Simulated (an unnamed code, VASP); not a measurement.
# Ta2NO2: VASP beside the unnamed code, part 2 of 3

Wanted: the spread between two codes on one cell, functional and k mesh. The cell is taken from a series of runs on this material, whose earlier steps may have relaxed, scaled, displaced or heated it; both programs get it as it stands.

VASP 6.6.1 and the unnamed code.

So far: Starting point; VASP: zone-centre phonons, PBEsol.

**2. VASP: zone-centre phonons, PBEsol (continued)**

Level of this step: PBEsol; plane waves and PAW (N, Ta_pv, O) (VASP).

OUTCAR, selected parts (step 2):

```text
ion  position               nearest neighbor table
   1  0.000  0.000  0.307-   2 2.15   2 2.15   2 2.15   3 2.15   3 2.15   3 2.15
   2  0.333  0.667  0.343-   4 2.09   4 2.09   4 2.09   1 2.15   1 2.15   1 2.15   3 2.97   3 2.97
                             3 2.97
   3  0.667  0.333  0.270-   5 2.09   5 2.09   5 2.09   1 2.15   1 2.15   1 2.15   2 2.97   2 2.97
                             2 2.97
   4  0.667  0.333  0.376-   2 2.09   2 2.09   2 2.09
   5  0.333  0.667  0.237-   3 2.09   3 2.09   3 2.09

  LATTYP: Found a hexagonal cell.
 ALAT       =     3.1012477371
 C/A-ratio  =    10.5118980370

 Subroutine GETGRP returns: Found 12 space group operations
 (whereof  6 operations were pure point group operations)

The static configuration has the point symmetry C_3v.
 The point group associated with its full space group is D_3d.

 Found     37 irreducible k-points:

   k-points           NKPTS =     37   k-points in BZ     NKDIM =     37   number of bands    NBANDS=     25

   dimension x,y,z NGX =    28 NGY =   28 NGZ =  270
   dimension x,y,z NGXF=    56 NGYF=   56 NGZF=  540

   ENCUT  =  600.0 eV  44.10 Ry    6.64 a.u.   6.19  6.19 65.11*2*pi/ulx,y,z

   NELECT =      39.0000    total number of electrons

 k-points in reciprocal lattice and weights: Automatic mesh
   0.00000000  0.00000000  0.00000000       0.003
   0.05555556  0.00000000  0.00000000       0.019
   0.11111111  0.00000000  0.00000000       0.019
   0.16666667  0.00000000  0.00000000       0.019
   0.22222222  0.00000000  0.00000000       0.019
   0.27777778  0.00000000  0.00000000       0.019
   0.33333333  0.00000000  0.00000000       0.019
   0.38888889  0.00000000  0.00000000       0.019
   0.44444444  0.00000000  0.00000000       0.019
[...]
0.33333333  0.27777778  0.00000000       0.037
   0.33333333  0.33333333  0.00000000       0.006

 average (electrostatic) potential at core
       1 -73.7330       2 -46.8636       3 -46.8636       4 -79.3581       5 -79.3581

[...]
POSITION                                       TOTAL-FORCE (eV/Angst)
 -----------------------------------------------------------------------------------
      0.00000      0.00000     10.00000         0.000000      0.000000      0.000000
     -0.00000      1.79051     11.18338         0.000000     -0.000000      0.001928
      1.55062      0.89525      8.81662        -0.000000      0.000000     -0.001928
      1.55062      0.89525     12.26123         0.000000      0.000000      0.079244
     -0.00000      1.79051      7.73877        -0.000000      0.000000     -0.079244
 -----------------------------------------------------------------------------------
    total drift:                               -0.000000      0.000000      0.000031

 Eigenvectors and eigenvalues of the dynamical matrix
 ----------------------------------------------------

   1 f  =   19.270383 THz   121.079385 2PiTHz  642.790772 cm-1    79.695863 meV
             X         Y         Z           dx          dy          dz
      0.000000  0.000000 10.000000     0.412601    0.890800    0.000000
     -0.000000  1.790506 11.183381    -0.048954   -0.105690   -0.000000
      1.550624  0.895253  8.816619    -0.048954   -0.105690   -0.000000
      1.550624  0.895253 12.261225    -0.028355   -0.061217    0.000000
     -0.000000  1.790506  7.738775    -0.028355   -0.061217   -0.000000

   2 f  =   19.270383 THz   121.079385 2PiTHz  642.790772 cm-1    79.695863 meV
             X         Y         Z           dx          dy          dz
      0.000000  0.000000 10.000000     0.890800   -0.412601   -0.000000
     -0.000000  1.790506 11.183381    -0.105690    0.048954   -0.000000
      1.550624  0.895253  8.816619    -0.105690    0.048954   -0.000000
      1.550624  0.895253 12.261225    -0.061217    0.028355    0.000000
     -0.000000  1.790506  7.738775    -0.061217    0.028355   -0.000000

   3 f  =   18.068242 THz   113.526115 2PiTHz  602.691692 cm-1    74.724213 meV
             X         Y         Z           dx          dy          dz
      0.000000  0.000000 10.000000     0.000000   -0.000000    0.941312
     -0.000000  1.790506 11.183381    -0.000000    0.000000   -0.178066
      1.550624  0.895253  8.816619    -0.000000    0.000000   -0.178066
      1.550624  0.895253 12.261225    -0.000000   -0.000000    0.158928
     -0.000000  1.790506  7.738775     0.000000    0.000000    0.158928

   4 f  =   16.923476 THz   106.333335 2PiTHz  564.506392 cm-1    69.989841 meV
             X         Y         Z           dx          dy          dz
      0.000000  0.000000 10.000000    -0.000000   -0.000000   -0.000000
     -0.000000  1.790506 11.183381     0.000000    0.000000   -0.202088
      1.550624  0.895253  8.816619     0.000000    0.000000    0.202088
      1.550624  0.895253 12.261225     0.000000   -0.000000    0.677614
     -0.000000  1.790506  7.738775    -0.000000    0.000000   -0.677614

   5 f  =   16.701954 THz   104.941474 2PiTHz  557.117226 cm-1    69.073702 meV
             X         Y         Z           dx          dy          dz
      0.000000  0.000000 10.000000    -0.000000   -0.000000   -0.282293
     -0.000000  1.790506 11.183381     0.000000    0.000000   -0.157178
      1.550624  0.895253  8.816619     0.000000    0.000000   -0.157178
      1.550624  0.895253 12.261225     0.000000   -0.000000    0.659887
     -0.000000  1.790506  7.738775    -0.000000   -0.000000    0.659887

   6 f  =   12.012405 THz    75.476166 2PiTHz  400.690697 cm-1    49.679292 meV
             X         Y         Z           dx          dy          dz
      0.000000  0.000000 10.000000     0.000000   -0.000000   -0.000000
     -0.000000  1.790506 11.183381     0.056853    0.122749    0.000000
      1.550624  0.895253  8.816619    -0.056853   -0.122749    0.000000
      1.550624  0.895253 12.261225    -0.291691   -0.629775   -0.000000
     -0.000000  1.790506  7.738775     0.291691    0.629775    0.000000

   7 f  =   12.012405 THz    75.476166 2PiTHz  400.690697 cm-1    49.679292 meV
             X         Y         Z           dx          dy          dz
      0.000000  0.000000 10.000000    -0.000000    0.000000    0.000000
     -0.000000  1.790506 11.183381    -0.122749    0.056853   -0.000000
      1.550624  0.895253  8.816619     0.122749   -0.056853    0.000000
      1.550624  0.895253 12.261225     0.629775   -0.291691   -0.000000
     -0.000000  1.790506  7.738775    -0.629775    0.291691    0.000000

   8 f  =   11.669596 THz    73.322233 2PiTHz  389.255816 cm-1    48.261549 meV
             X         Y         Z           dx          dy          dz
      0.000000  0.000000 10.000000    -0.018345   -0.039607    0.000000
     -0.000000  1.790506 11.183381     0.087093    0.188036    0.000000
      1.550624  0.895253  8.816619     0.087093    0.188036   -0.000000
      1.550624  0.895253 12.261225    -0.283839   -0.612813   -0.000000
     -0.000000  1.790506  7.738775    -0.283839   -0.612813   -0.000000

   9 f  =   11.669596 THz    73.322233 2PiTHz  389.255816 cm-1    48.261549 meV
             X         Y         Z           dx          dy          dz
      0.000000  0.000000 10.000000    -0.039607    0.018345    0.000000
     -0.000000  1.790506 11.183381     0.188036   -0.087093   -0.000000
      1.550624  0.895253  8.816619     0.188036   -0.087093    0.000000
      1.550624  0.895253 12.261225    -0.612813    0.283839   -0.000000
     -0.000000  1.790506  7.738775    -0.612813    0.283839    0.000000

  10 f  =    6.017611 THz    37.809766 2PiTHz  200.725903 cm-1    24.886829 meV
             X         Y         Z           dx          dy          dz
      0.000000  0.000000 10.000000    -0.000000    0.000000    0.000000
     -0.000000  1.790506 11.183381    -0.000000    0.000000   -0.677614
      1.550624  0.895253  8.816619    -0.000000    0.000000    0.677614
      1.550624  0.895253 12.261225    -0.000000   -0.000000   -0.202088
     -0.000000  1.790506  7.738775     0.000000   -0.000000    0.202088

  11 f  =    3.455333 THz    21.710500 2PiTHz  115.257517 cm-1    14.290104 meV
             X         Y         Z           dx          dy          dz
      0.000000  0.000000 10.000000     0.000000   -0.000000    0.000000
     -0.000000  1.790506 11.183381    -0.291727   -0.629759    0.000000
      1.550624  0.895253  8.816619     0.291727    0.629759    0.000000
      1.550624  0.895253 12.261225    -0.056860   -0.122746   -0.000000
     -0.000000  1.790506  7.738775     0.056860    0.122746    0.000000

  12 f  =    3.455333 THz    21.710500 2PiTHz  115.257517 cm-1    14.290104 meV
             X         Y         Z           dx          dy          dz
      0.000000  0.000000 10.000000     0.000000    0.000000   -0.000000
     -0.000000  1.790506 11.183381    -0.629759    0.291727   -0.000000
      1.550624  0.895253  8.816619     0.629759   -0.291727    0.000000
      1.550624  0.895253 12.261225    -0.122746    0.056860    0.000000
     -0.000000  1.790506  7.738775     0.122746   -0.056860    0.000000

  13 f/i=    0.005157 THz     0.032403 2PiTHz    0.172021 cm-1     0.021328 meV
             X         Y         Z           dx          dy          dz
      0.000000  0.000000 10.000000    -0.161895   -0.090120   -0.000000
     -0.000000  1.790506 11.183381    -0.581873   -0.323905   -0.000000
      1.550624  0.895253  8.816619    -0.581873   -0.323905   -0.000000
      1.550624  0.895253 12.261225    -0.173310   -0.096475   -0.000000
     -0.000000  1.790506  7.738775    -0.173310   -0.096475   -0.000000

  14 f/i=    0.005157 THz     0.032403 2PiTHz    0.172021 cm-1     0.021328 meV
             X         Y         Z           dx          dy          dz
      0.000000  0.000000 10.000000     0.090120   -0.161895    0.000000
     -0.000000  1.790506 11.183381     0.323905   -0.581873    0.000000
      1.550624  0.895253  8.816619     0.323905   -0.581873    0.000000
      1.550624  0.895253 12.261225     0.096475   -0.173310    0.000000
     -0.000000  1.790506  7.738775     0.096475   -0.173310    0.000000

  15 f/i=    0.005524 THz     0.034708 2PiTHz    0.184258 cm-1     0.022845 meV
             X         Y         Z           dx          dy          dz
      0.000000  0.000000 10.000000     0.000000    0.000000   -0.185047
     -0.000000  1.790506 11.183381     0.000000    0.000000   -0.666023
      1.550624  0.895253  8.816619     0.000000    0.000000   -0.666023
      1.550624  0.895253 12.261225     0.000000    0.000000   -0.198221
     -0.000000  1.790506  7.738775     0.000000    0.000000   -0.198221

 ELASTIC MODULI CONTR FROM IONIC RELAXATION (kBar)
 Direction    XX          YY          ZZ          XY          YZ          ZX
 --------------------------------------------------------------------------------
 XX        -305.9731   -127.3838   -395.9590     -0.0000    179.2884      0.0000
 YY        -127.3838   -305.9731   -395.9590     -0.0000   -179.2884     -0.0000
 ZZ        -395.9590   -395.9590   -790.6160     -0.0000     -0.0000      0.0000
 XY          -0.0000     -0.0000     -0.0000    -89.2947     -0.0000    197.7640
 YZ         179.2884   -179.2884     -0.0000     -0.0000   -373.1550     -0.0000
 ZX           0.0000     -0.0000      0.0000    197.7640     -0.0000   -462.4590
 --------------------------------------------------------------------------------
```

[end of part 2 of 3]

[Lines on the potential files, build, host, timing and source positions are cut from VASP's logs without a mark.]

[Logs are printed without paths, hosts, clocks, repeated set-up lines and the standing remarks that a program may print on its own settings, such as how far it seeks lower states.]

[Hosts, paths, dates, database ids (printed as entryN), source tags and the programs' standing remarks are cut or masked in the printed files.]

[VASP runs that did not converge can be left out without a line of their own.]
